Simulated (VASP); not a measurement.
Computed with PBE GGA, VASP's PBE PAW potentials (set 64) (plane waves; VASP).

VASP ran on this input.

### POSCAR
```
Ga3In5P8
5.7911360
 -0.0003693307   1.0000000827   1.0000000827
  0.9996307520   0.0000000000   0.9996307520
  0.9996307520   0.9996307520   0.0000000000
In P Ga
5 8 3
Direct
  0.9993161993   0.9998819672   0.9998819672
  0.9993161993   0.9998819672   0.5009198664
  0.9993161993   0.5009198664   0.9998819672
  0.9994630096   0.5001789968   0.5001789968
  0.5010949119   0.9996350294   0.9996350294
  0.1248509567   0.1250496811   0.1250496811
  0.1411868757   0.1194941686   0.6196594778
  0.1411868757   0.6196594778   0.1194941686
  0.1411868757   0.6196594778   0.6196594778
  0.6148668899   0.1351771528   0.1351771528
  0.6148668899   0.1351771528   0.6147788047
  0.6148668899   0.6147788047   0.1351771528
  0.6106223538   0.6297925488   0.6297925488
  0.4992862912   0.0011411314   0.4997862886
  0.4992862912   0.4997862886   0.0011411314
  0.4992862912   0.4997862886   0.4997862886
```

File KPOINTS:
```
kpoints
0
Gamma
  4 4 4
0 0 0
```

### INCAR
```
ALGO = Normal
EDIFF = 1E-6
ENCUT = 400
GGA = PE
ISMEAR = 0
LASPH = .True.
LCHARG = .False.
LMAXMIX = 4
LREAL = Auto
LWAVE = .True.
NELM = 100
PREC = Accurate
SIGMA = 0.05
SYSTEM = Ga3In5P8
```

POTCAR, in this order: In_d P Ga_d (PBE.64 set). Program: vasp_std.

The resulting files:

OUTCAR:
```
 ion  position               nearest neighbor table
   1  0.999  1.000  1.000-   6 2.51   7 2.54   8 2.54  10 2.57
   2  0.999  1.000  0.501-   6 2.51   7 2.54   9 2.54  11 2.57
   3  0.999  0.501  1.000-   6 2.51   8 2.54   9 2.54  12 2.57
   4  0.999  0.500  0.500-   9 2.55   7 2.55   8 2.55  13 2.60
   5  0.501  1.000  1.000-   6 2.52  11 2.57  12 2.57  10 2.57
   6  0.125  0.125  0.125-   1 2.51   2 2.51   3 2.51   5 2.52
   7  0.141  0.119  0.620-  14 2.40   2 2.54   1 2.54   4 2.55
   8  0.141  0.620  0.119-  15 2.40   3 2.54   1 2.54   4 2.55
   9  0.141  0.620  0.620-  16 2.40   3 2.54   2 2.54   4 2.55
  10  0.615  0.135  0.135-  14 2.44  15 2.44   1 2.57   5 2.57
  11  0.615  0.135  0.615-  16 2.44  14 2.44   2 2.57   5 2.57
  12  0.615  0.615  0.135-  16 2.44  15 2.44   3 2.57   5 2.57
  13  0.611  0.630  0.630-  14 2.48  15 2.48  16 2.48   4 2.60
  14  0.499  0.001  0.500-   7 2.40  10 2.44  11 2.44  13 2.48
  15  0.499  0.500  0.001-   8 2.40  10 2.44  12 2.44  13 2.48
  16  0.499  0.500  0.500-   9 2.40  11 2.44  12 2.44  13 2.48
  LATTYP: Found a trigonal (rhomboedric) cell.
 ALAT       =     8.1899040293
 COS(alpha) =     0.5003692966
 Subroutine PRICEL returns:
 Original cell was already a primitive cell.
 Subroutine GETGRP returns: Found  6 space group operations
The static configuration has the point symmetry C_1h.
 The point group associated with its full space group is C_3v.
...
```

File OSZICAR:
```
       N       E                     dE             d eps       ncg     rms          rms(c)
DAV:   1     0.146137648158E+04    0.14614E+04   -0.53015E+04  2258   0.178E+03
DAV:   2     0.205037643483E+03   -0.12563E+04   -0.12199E+04  2348   0.529E+02
DAV:   3    -0.486207305126E+02   -0.25366E+03   -0.24076E+03  2538   0.221E+02
DAV:   4    -0.707368009021E+02   -0.22116E+02   -0.21781E+02  2856   0.625E+01
DAV:   5    -0.717267588246E+02   -0.98996E+00   -0.98276E+00  3328   0.140E+01    0.152E+01
DAV:   6    -0.690480425602E+02    0.26787E+01   -0.59656E+00  3068   0.173E+01    0.831E+00
DAV:   7    -0.689134843479E+02    0.13456E+00   -0.28331E+00  3296   0.518E+00    0.327E+00
DAV:   8    -0.689079522142E+02    0.55321E-02   -0.46248E-01  2980   0.450E+00    0.139E+00
DAV:   9    -0.689058032577E+02    0.21490E-02   -0.69259E-02  3024   0.234E+00    0.632E-01
DAV:  10    -0.689076487781E+02   -0.18455E-02   -0.10764E-02  3138   0.652E-01    0.264E-01
DAV:  11    -0.689083143488E+02   -0.66557E-03   -0.25196E-03  3200   0.264E-01    0.120E-01
DAV:  12    -0.689082661170E+02    0.48232E-04   -0.43035E-04  3316   0.131E-01    0.631E-02
DAV:  13    -0.689083127803E+02   -0.46663E-04   -0.11738E-04  2720   0.366E-02    0.205E-02
DAV:  14    -0.689083127426E+02    0.37729E-07   -0.89619E-06  2684   0.202E-02
   1 F= -.68908313E+02 E0= -.68908313E+02  d E =-.828062E-11
```

### OUTCAR
```
------------------------ aborting loop because EDIFF is reached ----------------------------------------
  FORCE on cell =-STRESS in cart. coord.  units (eV):
  Direction    XX          YY          ZZ          XY          YZ          ZX
  --------------------------------------------------------------------------------------
  Total        0.1182613      0.1182613      0.1182613     -0.0652722      0.0652722     -0.0652722
  in kB        0.4880591      0.4880591      0.4880591     -0.2693756      0.2693756     -0.2693756
  external PRESSURE =       0.4880591 kB  Pullay stress =       0.0000000 kB
  volume of cell :      388.22
      direct lattice vectors                 reciprocal lattice vectors
    -0.002138845  5.791136479  5.791136479    -0.086322898  0.086322898  0.086322898
     5.788997634  0.000000000  5.788997634     0.086354792 -0.086354792  0.086386685
     5.788997634  5.788997634  0.000000000     0.086354792  0.086386685 -0.086354792
 POSITION                                       TOTAL-FORCE (eV/Angst)
 -----------------------------------------------------------------------------------
     11.57449     11.57549     11.57549        -0.000129     -0.013883     -0.013883
      8.68600      8.68700     11.57549         0.013883      0.000129     -0.013883
      8.68600     11.57549      8.68700         0.013883     -0.013883      0.000129
      5.78893      8.68356      8.68356         0.009498     -0.009498     -0.009498
     11.57270      8.68879      8.68879        -0.009063      0.009063      0.009063
      1.44756      1.44694      1.44694        -0.002322      0.002322      0.002322
      4.27866      4.40484      1.50938         0.009091     -0.009091     -0.002167
      4.27866      1.50938      4.40484         0.009091     -0.002167     -0.009091
      7.17411      4.40484      4.40484         0.002167     -0.009091     -0.009091
      1.56377      4.34332      4.34332        -0.016850     -0.001380     -0.001380
      4.34018      7.11973      4.34332         0.001380      0.016850     -0.001380
      4.34018      4.34332      7.11973         0.001380     -0.001380      0.016850
      7.29043      7.18206      7.18206        -0.010568      0.010568      0.010568
      2.89880      5.78470      2.89804        -0.009635      0.009635      0.002170
      2.89880      2.89804      5.78470        -0.009635      0.002170      0.009635
      5.78546      5.78470      5.78470        -0.002170      0.009635      0.009635
 -----------------------------------------------------------------------------------
    total drift:                               -0.002255      0.002270      0.002270
  FREE ENERGIE OF THE ION-ELECTRON SYSTEM (eV)
  ---------------------------------------------------
  free  energy   TOTEN  =       -68.9083127426 eV

  energy  without entropy=      -68.9083127426  energy(sigma->0) =      -68.90831274
```
(Selected blocks of OUTCAR.)
